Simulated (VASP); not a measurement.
These are PBEsol GGA, VASP's PBE PAW potentials (set 64) (plane waves; VASP) values and carry that method's errors.

VASP input:

KPOINTS:
```
Automatic mesh
0
G
6 6 6
0 0 0
```

INCAR:
```
SYSTEM = SrHfO3
PREC = Accurate; ENCUT = 600; LREAL = .FALSE.
LASPH = .TRUE.
EDIFF = 1E-7; NELM = 100; ALGO = Normal
LMAXMIX = 6
ISMEAR = 0; SIGMA = 0.05
GGA = PS
IBRION = 2; NSW = 40; ISIF = 3
EDIFFG = -0.01; PSTRESS = 20
LWAVE = .FALSE.; LCHARG = .FALSE.
```

File POSCAR:
```
SrHfO3
1
    4.0794778108     0.0000000000     0.0000000000
    0.0000000000     4.0794778108    -0.0000000000
   -0.0000000000     0.0000000000     4.0794778108
Sr Hf O
1 1 3
Direct
  0.5000000000   0.5000000000   0.5000000000
  0.0000000000   0.0000000000   0.0000000000
  0.0000000000   0.5000000000   0.0000000000
  0.5000000000   0.0000000000   0.0000000000
  0.0000000000   0.0000000000   0.5000000000
```

POTCAR, in this order: Sr_sv Hf_pv O (PBE.64 set). Program: vasp_std.

The run wrote:

**OUTCAR**
```
 ion  position               nearest neighbor table
   1  0.500  0.500  0.500-   3 2.88   4 2.88   5 2.88   3 2.88   4 2.88   4 2.88   5 2.88   4 2.88
                             3 2.88   5 2.88   3 2.88   5 2.88   2 3.53   2 3.53   2 3.53   2 3.53
   2  0.000  0.000  0.000-   3 2.04   4 2.04   5 2.04   5 2.04   3 2.04   4 2.04   1 3.53   1 3.53
                             1 3.53   1 3.53   1 3.53   1 3.53   1 3.53   1 3.53
   3  0.000  0.500  0.000-   2 2.04   2 2.04   1 2.88   1 2.88   1 2.88   1 2.88
   4  0.500  0.000  0.000-   2 2.04   2 2.04   1 2.88   1 2.88   1 2.88   1 2.88
   5  0.000  0.000  0.500-   2 2.04   2 2.04   1 2.88   1 2.88   1 2.88   1 2.88
  LATTYP: Found a simple cubic cell.
 ALAT       =     4.0794778108
 Subroutine PRICEL returns:
 Original cell was already a primitive cell.
 Subroutine GETGRP returns: Found 48 space group operations
The static configuration has the point symmetry O_h .
The dynamic configuration has the point symmetry O_h .
 Subroutine INISYM returns: Found 48 space group operations
 Subroutine IBZKPT returns following result:
 Found     20 irreducible k-points:

 Following reciprocal coordinates:
            Coordinates               Weight
  0.000000  0.000000  0.000000      1.000000
  0.166667  0.000000  0.000000      6.000000
  0.333333  0.000000  0.000000      6.000000
  0.500000  0.000000  0.000000      3.000000
  0.166667  0.166667  0.000000     12.000000
  0.333333  0.166667  0.000000     24.000000
  0.500000  0.166667  0.000000     12.000000
  0.333333  0.333333  0.000000     12.000000
  0.500000  0.333333  0.000000     12.000000
  0.500000  0.500000  0.000000      3.000000
  0.166667  0.166667  0.166667      8.000000
  0.333333  0.166667  0.166667     24.000000
  0.500000  0.166667  0.166667     12.000000
  0.333333  0.333333  0.166667     24.000000
  0.500000  0.333333  0.166667     24.000000
  0.500000  0.500000  0.166667      6.000000
  0.333333  0.333333  0.333333      8.000000
  0.500000  0.333333  0.333333     12.000000
  0.500000  0.500000  0.333333      6.000000
  0.500000  0.500000  0.500000      1.000000
   k-points           NKPTS =     20   k-points in BZ     NKDIM =     20   number of bands    NBANDS=     23
   number of dos      NEDOS =    301   number of ions     NIONS =      5
   total plane-waves  NPLWV =  46656
   dimension x,y,z NGX =    36 NGY =   36 NGZ =   36
   dimension x,y,z NGXF=    72 NGYF=   72 NGZF=   72
   ions per type =               1   1   3
   PREC   = accura    normal or accurate (medium, high low for compatibility)
   ISTART =      0    job   : 0-new  1-cont  2-samecut
   ICHARG =      2    charge: 1-file 2-atom 10-const
   ISPIN  =      1    spin polarized calculation?
   LNONCOLLINEAR =      F non collinear calculations
   LSORBIT =      F    spin-orbit coupling
   INIWAV =      1    electr: 0-lowe 1-rand  2-diag
   ENCUT  =  600.0 eV  44.10 Ry    6.64 a.u.   8.15  8.15  8.15*2*pi/ulx,y,z
   NELM   =    100;   NELMIN=  2; NELMDL= -5     # of ELM steps
   EDIFF  = 0.1E-06   stopping-criterion for ELM
   LREAL  =      F    real-space projection
   NLSPLINE    = F    spline interpolate recip. space projectors
   LMAXMIX     =    6 max onsite mixed and CHGCAR
   VOSKOWN=      0    Vosko Wilk Nusair interpolation
   EDIFFG = -.1E-01   stopping-criterion for IOM
   NSW    =     40    number of steps for IOM
   NBLOCK =      1;   KBLOCK =     40    inner block; outer block
   IBRION =      2    ionic relax: 0-MD 1-quasi-New 2-CG
   NFREE  =      1    steps in history (QN), initial steepest desc. (CG)
   ISIF   =      3    stress and relaxation
   ISYM   =      2    0-nonsym 1-usesym 2-fastsym
   TEIN   =    0.0    initial temperature
   TEBEG  =    0.0;   TEEND  =   0.0 temperature during run
   SMASS  =  -3.00    Nose mass-parameter (am)
   PSTRESS=   20.0 pullay stress
   NELECT =      38.0000    total number of electrons
   EFERMI =   0.00;   METHOD = LEGACY
   ISMEAR =     0;   SIGMA  =   0.05  broadening in eV -4-tet -1-fermi 0-gaus
...
```

**OSZICAR**
```
       N       E                     dE             d eps       ncg     rms          rms(c)
DAV:   1     0.251907562016E+03    0.25191E+03   -0.23302E+04   920   0.181E+03
DAV:   2    -0.366039388534E+02   -0.28851E+03   -0.28379E+03  1213   0.390E+02
DAV:   3    -0.507769323731E+02   -0.14173E+02   -0.14141E+02  1331   0.832E+01
DAV:   4    -0.512345609372E+02   -0.45763E+00   -0.45743E+00  1452   0.101E+01
DAV:   5    -0.512405136598E+02   -0.59527E-02   -0.59523E-02  1199   0.103E+00    0.718E+01
DAV:   6    -0.452675943668E+02    0.59729E+01   -0.36118E+01  1116   0.342E+01    0.600E+01
DAV:   7    -0.451545557553E+02    0.11304E+00   -0.21691E+00  1187   0.976E+00    0.321E+01
DAV:   8    -0.451332049724E+02    0.21351E-01   -0.17042E-01  1322   0.367E+00    0.403E+00
DAV:   9    -0.451258284061E+02    0.73766E-02   -0.83462E-02  1167   0.174E+00    0.183E+00
DAV:  10    -0.451248820369E+02    0.94637E-03   -0.89876E-03  1215   0.620E-01    0.134E-01
DAV:  11    -0.451249210610E+02   -0.39024E-04   -0.46066E-04  1203   0.154E-01    0.190E-01
DAV:  12    -0.451249185115E+02    0.25495E-05   -0.20097E-04  1390   0.959E-02    0.824E-02
DAV:  13    -0.451249213543E+02   -0.28428E-05   -0.19263E-05  1253   0.271E-02    0.160E-02
DAV:  14    -0.451249201167E+02    0.12376E-05   -0.60032E-06  1165   0.176E-02    0.291E-02
DAV:  15    -0.451249199340E+02    0.18277E-06   -0.88814E-07  1156   0.629E-03    0.468E-03
DAV:  16    -0.451249199226E+02    0.11372E-07   -0.69381E-08   852   0.211E-03
   1 F= -.44277433E+02 E0= -.44277433E+02  d E =-.442774E+02
```

### OUTCAR
```
------------------------ aborting loop because EDIFF is reached ----------------------------------------
  FORCE on cell =-STRESS in cart. coord.  units (eV):
  Direction    XX          YY          ZZ          XY          YZ          ZX
  --------------------------------------------------------------------------------------
  Total        0.8499778      0.8499778      0.8499778     -0.0000000     -0.0000000      0.0000000
  in kB       20.0587767     20.0587767     20.0587767     -0.0000000     -0.0000000      0.0000000
  external PRESSURE =       0.0587767 kB  Pullay stress =      20.0000000 kB
  volume of cell :       67.89
      direct lattice vectors                 reciprocal lattice vectors
     4.079477811  0.000000000  0.000000000     0.245129413  0.000000000  0.000000000
     0.000000000  4.079477811  0.000000000     0.000000000  0.245129413  0.000000000
     0.000000000  0.000000000  4.079477811     0.000000000  0.000000000  0.245129413
  FREE ENERGIE OF THE ION-ELECTRON SYSTEM (eV)
  ---------------------------------------------------
  free  energy   TOTEN  =       -45.1249199226 eV

  energy  without entropy=      -45.1249199226  energy(sigma->0) =      -45.12491992
  enthalpy is  TOTEN    =       -44.2774327393 eV   P V=        0.8474871833

 reached required accuracy - stopping structural energy minimisation
```
(Selected blocks of OUTCAR.)

The structure comes from a computed database's SrHfO3 entry (Pm-3m); how it stands against other phases isn't given here. It was relaxed first under an external pressure of 2 GPa.
